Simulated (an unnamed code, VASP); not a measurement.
# LuHg3: VASP beside the unnamed code, part 2 of 2

Aim: how closely do two programs agree when they are given the same cell, functional and k mesh? The cell is taken from a series of runs on this material, whose earlier steps may have relaxed, scaled, displaced or heated it; both programs get it as it stands.

VASP 6.6.1 and the unnamed code.

So far: The starting structure; VASP: relaxation of cell and atoms, PBE.

## (3) the unnamed code: relaxation of cell and atoms, PBE

Level of this step: the unnamed code beside VASP: Kohn-Sham DFT, plane waves, PBE (unnamed code).

The unnamed code runs on its PAW soft_1 files.

The same cell, functional, mesh and smearing now go to the unnamed code, which takes its cutoff from its data sets.

Contents of input.yaml:

```yaml
crystal:
  lattice:
    - [0.0, 3.6595, 3.6595]
    - [3.6595, 0.0, 3.6595]
    - [3.6595, 3.6595, 0.0]
  atoms:
    - { symbol: Hg, position: [0.75, 0.75, 0.75] }
    - { symbol: Hg, position: [0.5, 0.5, 0.5] }
    - { symbol: Hg, position: [0.25, 0.25, 0.25] }
    - { symbol: Lu, position: [0.0, 0.0, 0.0] }
kpoints:
  mp_grid: { grid: [6, 6, 6] }
scf:
  occupations: { method: fermi_dirac, width: 0.05 }
hamiltonian:
  xc: pbe
  pseudopotentials: { kind: paw, paw: { folder: soft_1 } }
relax:
  f_tol: 0.015
  max_steps: 70
  cell: {}
output:
  forces: true
  stress: true
```

Launch:

```console
$ dft run input.yaml --threads 4 --pin off --max-ram 8192MiB --backend cpu --events-out ev --progress --plain --runs-dir out
```

Numbers of over 12 decimals in the logs are rounded to 6 here.

The log of the run:

```text
Engine: dft, aarch64-unknown-linux-gnu
Pseudopotentials: kind: paw
Pseudopotential: Hg, paw, valence charge 20, recommended cutoff 420 eV (normal), soft_1/Hg.paw
Pseudopotential: Lu, paw, valence charge 25, recommended cutoff 420 eV (normal), soft_1/Lu.paw
Functional definition: PBE
  parameter kappa = 0.804
  parameter beta = 0.066725
  exchange = pbe_x(kappa = kappa, mu = beta*pi^2/3)
  correlation = pbe_c(beta = beta)
Crystal: 4 atoms, lattice volume = 98.016 Å³
Basis set: ecut = 420 eV, 1917 PW (Γ), exchange–correlation on 72×72×72 points (8 copies of the dense FFT grid, shifted against one another)
Bands: 51, of which v1, the nominal top of the filled ones, is band 43 counted from 1 (42 counted from 0)
Symmetry: 48 space group operations
Space group: Fm-3m (ITA 225), of the structure as read, at distance tolerance 4.6e-5 Å
k-points: 16 of 216
Non-local potential: Hg, projectors of the file, l = 0: 3, l = 1: 2, l = 2: 2, l = 3: 1
Non-local potential: Lu, projectors of the file, l = 0: 3, l = 1: 2, l = 2: 2, l = 3: 3
PAW form: soft (Blöchl's): semilocal exchange-correlation on the pseudo side does not see the compensation charge
PAW one-centre angular grid: Hg, 590 points (default); XC on 64 Gauss nodes
PAW one-centre angular grid: Lu, 590 points (default); XC on 64 Gauss nodes
Initial density: superposition of atomic densities (chi_scale 0.1, normalization cell, long waves kept (reshape's long-wave potential 0.00 eV rms))
Initial wavefunctions: pseudopotential atomic-orbital guess
Functional: x = pbe(κ = 0.804, μ = 0.219515), c = pbe(β = 0.066725)
SCF iter   1: F=—  HF=-56185.618964 eV  |F-HF|=—  |Δ(HF+E_count)|=         —  Δρ=1.03e-1  dr2=2.22e1  ethr=3.10e-3  ⟨swp⟩=6.1  Hψ=3474  notcnv=0  defer=1
preconditioner: auto → Kerker (q_TF=auto, 2.664 Å⁻¹)  [metal: Δε(μ)=0.039 eV  Ē_g=9.127 eV  σ=0.050 eV  W_gap=0.19  n_scr=26 (ndim 8)  ℏωp=27.3 eV  f_vac=0.000  D(μ)=3.57/eV (n_scr^D=26)]
SCF iter   2: F=—  HF=-56181.664198 eV  |F-HF|=—  |Δ(HF+E_count)|=    3.95e0  Δρ=3.28e-2  dr2=2.63e0  ethr=3.10e-3  ⟨swp⟩=4.2  Hψ=2244  notcnv=0  defer=22
preconditioner: auto → Resta (q_TF=auto, 2.664 Å⁻¹)  ε∞=10.1  [insulator: Δε(μ)=0.139 eV  Ē_g=9.060 eV  σ=0.050 eV  W_gap=0.56  n_scr=26 (ndim 8)  ℏωp=27.3 eV  f_vac=0.000  D(μ)=2.03/eV (n_scr^D=14)  ε∞_Penn≈10.1]
SCF iter   3: F=—  HF=-56181.075988 eV  |F-HF|=—  |Δ(HF+E_count)|=   5.88e-1  Δρ=2.23e-2  dr2=6.63e-1  ethr=3.09e-3  ⟨swp⟩=3.2  Hψ=1975  notcnv=0  defer=26
SCF iter   4: F=—  HF=-56180.666385 eV  |F-HF|=—  |Δ(HF+E_count)|=   4.10e-1  Δρ=9.31e-3  dr2=1.08e-1  ethr=7.80e-4  ⟨swp⟩=3.8  Hψ=2051  notcnv=0  defer=37
SCF iter   5: F=—  HF=-56180.713470 eV  |F-HF|=—  |Δ(HF+E_count)|=   4.71e-2  Δρ=3.99e-3  dr2=1.75e-2  ethr=1.27e-4  ⟨swp⟩=3.9  Hψ=2262  notcnv=0  defer=37
SCF iter   6: F=—  HF=-56180.705209 eV  |F-HF|=—  |Δ(HF+E_count)|=   8.26e-3  Δρ=9.47e-4  dr2=5.30e-4  ethr=2.06e-5  ⟨swp⟩=2.1  Hψ=1582  notcnv=0  defer=38
SCF iter   7: F=—  HF=-56180.704894 eV  |F-HF|=—  |Δ(HF+E_count)|=   3.15e-4  Δρ=2.38e-4  dr2=5.14e-5  ethr=6.23e-7  ⟨swp⟩=3.1  Hψ=1877  notcnv=0  defer=38
SCF iter   8: F=—  HF=-56180.704917 eV  |F-HF|=—  |Δ(HF+E_count)|=   2.22e-5  Δρ=9.27e-5  dr2=1.06e-5  ethr=6.05e-8  ⟨swp⟩=2.7  Hψ=1477  notcnv=0  defer=38
SCF iter   9: F=—  HF=-56180.704917 eV  |F-HF|=—  |Δ(HF+E_count)|=   7.33e-7  Δρ=3.65e-5  dr2=2.79e-6  ethr=1.25e-8  ⟨swp⟩=2.9  Hψ=1637  notcnv=0  defer=38
SCF iter  10: F=—  HF=-56180.704917 eV  |F-HF|=—  |Δ(HF+E_count)|=   7.62e-7  Δρ=1.01e-5  dr2=1.21e-7  ethr=3.28e-9  ⟨swp⟩=2.1  Hψ=1376  notcnv=0  defer=38
SCF iter  11: F=-56180.704916 eV  HF=-56180.704916 eV  |F-HF|=2.66e-9  |Δ(HF+E_count)|=   5.41e-8  Δρ=2.31e-6  dr2=5.72e-9  ethr=1.18e-10  ⟨swp⟩=6.0  Hψ=4076  notcnv=0
SCF 1 converged in 11 iterations: F = -56180.704916 eV  dr2 = 5.72e-9
  greatest PAW one-centre occupation: 1.000 electrons in one spin orbital (limit 2), on the Hg atom at site 2 (counted from 0), in its partial waves of l = 0
relax step   1: F+E_penalty+E_count = -56180.70491647 eV  Δ(F+E_penalty+E_count) = +0.000e0 eV  max|allowed force component| = 5.493e-18 eV/Å  Δτ_max = 0.0000 Å  P = -2.556 GPa  Ω = 98.016 Å³  (11 SCF iters, dr2 threshold 1.00e-7 eV, accepted)
[...]
relax step   2: F+E_penalty+E_count = -56180.74127086 eV  Δ(F+E_penalty+E_count) = -3.635e-2 eV  max|allowed force component| = 2.833e-17 eV/Å  Δτ_max = 0.0000 Å  P = +0.995 GPa  Ω = 92.010 Å³  energy of the carried Pulay correction = +2.197e-3 eV  (8 SCF iters, dr2 threshold 4.00e-7 eV, accepted)
[...]
relax step   3: F+E_penalty+E_count = -56180.74499737 eV  Δ(F+E_penalty+E_count) = -3.727e-3 eV  max|allowed force component| = 2.891e-17 eV/Å  Δτ_max = 0.0000 Å  P = -0.112 GPa  Ω = 93.618 Å³  energy of the carried Pulay correction = +1.595e-3 eV  (6 SCF iters, dr2 threshold 4.00e-7 eV, accepted)
[...]
relax step   4: F+E_penalty+E_count = -56180.74511928 eV  Δ(F+E_penalty+E_count) = -1.219e-4 eV  max|allowed force component| = 2.486e-17 eV/Å  Δτ_max = 0.0000 Å  P = -0.005 GPa  Ω = 93.453 Å³  energy of the carried Pulay correction = +1.656e-3 eV  (6 SCF iters, dr2 threshold 3.13e-8 eV, accepted)
[...]
relax step   5: F+E_penalty+E_count = -56180.74355034 eV  Δ(F+E_penalty+E_count) = +1.569e-3 eV  max|allowed force component| = 2.833e-17 eV/Å  Δτ_max = 0.0000 Å  P = -0.011 GPa  Ω = 93.453 Å³  stress off target by 1.14e-2 GPa  SCF on the basis re-selected at this cell (its energy is not comparable with the rows above)  (7 SCF iters)
basis re-selected at this cell: Δ(F+E_penalty+E_count) = +1.569e-3 eV, ΔP = -0.007 GPa vs the last step (what re-selecting the basis moved, of the pressure what is left beyond the Pulay correction that the steps carried, after the strain that the cell walked since its last selection, with what the two solves' SCF thresholds leave and, on support functions, any second-order correction that the steps lacked; it is no m [...]
SCF converged after 7 iterations
Free energy (F): -56180.743550 eV
Harris-Foulkes:  -56180.743550 eV  (|F-HF|=7.28e-12)
Internal energy: -56180.733013 eV  (E = F + TS)
E sigma→0 (E₀):  -56180.738282 eV
Entropy (-TS):   -0.010537 eV (-2.634 meV/atom)
Fermi energy:    16.132943 eV
--- Per-component energies (eV) ---
  E_band       = -1079.726320
  E_kinetic    = 2141.609806
  E_local      = -13759.266759  (includes V_loc(G=0)·N_el)
  E_nonlocal   = 923.617121
  E_hartree    = 5850.346561
  E_xc         = -840.950247
  E_vxc        = -1004.462069  (∫ρ·V_xc dr)
  E_paw        = -37287.207191  (= ΣΔE_a)
  E_vpaw       = -1081.919007  (= ΣTr[D̂ρ^β])
  E_aug_tail   = 0.001500  (compensation charges beyond the density's cutoff)
  E_ewald      = -13208.883803
  E_smearing   = -0.010537  (= −TS)
  E_closure    = -0.000000  (closes the sum)
  Σ components = -56180.743550   (vs F -56180.743550, Δ=0.00e0)
--- Forces (eV/Å), atoms counted from 1 ---
  atom   1  Hg     0.00000000     0.00000000     0.00000000
  atom   2  Hg     0.00000000    -0.00000000    -0.00000000
  atom   3  Hg    -0.00000000    -0.00000000    -0.00000000
  atom   4  Lu     0.00000000    -0.00000000    -0.00000000
  max |Σ_I F_I| component: 9.25e-18 eV/Å
--- Stress (GPa, compression-positive) ---
       -0.011437      -0.000000      -0.000000
       -0.000000      -0.011437      -0.000000
       -0.000000      -0.000000      -0.011437
  P = ⅓ Tr σ = -0.0114 GPa (-0.114 kbar)
--- Relaxed structure (4 steps of the walk, 4 accepted, 1 SCFs on fresh bases) ---
  F+E_penalty+E_count = -56180.74355034 eV   max|allowed force component| = 2.833e-17 eV/Å   (the final SCF, on the basis selected at the relaxed cell)
  cell:  # Å, volume = 93.4531 Å³
    - [0, 3.601813, 3.601813]
    - [3.601813, 0, 3.601813]
    - [3.601813, 3.601813, 0]
  atoms:
    - { symbol: Hg, position: [0.750000, 0.750000, 0.750000] }
    - { symbol: Hg, position: [0.5, 0.5, 0.5] }
    - { symbol: Hg, position: [0.25, 0.25, 0.25] }
    - { symbol: Lu, position: [0, 0, 0] }
```

The job ended after 6.1 s (4 threads of Arm Neoverse V2, shared host; peak memory 0.46 GiB).

The column dr2 measures how far the density is from self-consistency, as an energy; F and HF (Harris–Foulkes) agree once it is small.

## (4) Differences

Known differences besides the potentials themselves: the data sets hold 85 valence electrons in the unnamed code (on its PAW soft_1 files) and 61 in VASP; the cutoff is 420 eV in the unnamed code and 600 eV in VASP; the unnamed code adds a Pulay correction to the stress that steers its cell, VASP none. Total energies have different zeros and are not compared.

The two programs side by side:

```
                                         quantity  unnamed  VASP  difference
                                      volume (Å³)   93.45  93.97     -0.55 %
edge a after relaxation, in the typed setting (Å)   5.094  5.103     -0.18 %
```

## (5) Outcome

| Item | Value |
| --- | --- |
| difference in volume (relaxation of cell and atoms, PBE) | -0.55 % |

The difference in volume is -0.55 % (relaxation of cell and atoms, PBE), within the 1.2 % picked in this series as the mark of a large difference, as far as the stopping tolerances let one tell. The data sets hold unlike numbers of valence electrons (85 in the unnamed code and 61 in VASP), so part of the differences may come from the potentials. How closely two codes agree says nothing of how well the functional describes the real material.

[Lines on the potential files, build, host, timing and source positions are cut from VASP's logs without a mark.]

[Logs are printed without paths, hosts, clocks, repeated set-up lines and the standing remarks that a program may print on its own settings, such as how far it seeks lower states.]

[Hosts, paths, dates, database ids (printed as entryN), source tags and the programs' standing remarks are cut or masked in the printed files.]

[VASP runs that did not converge can be left out without a line of their own.]
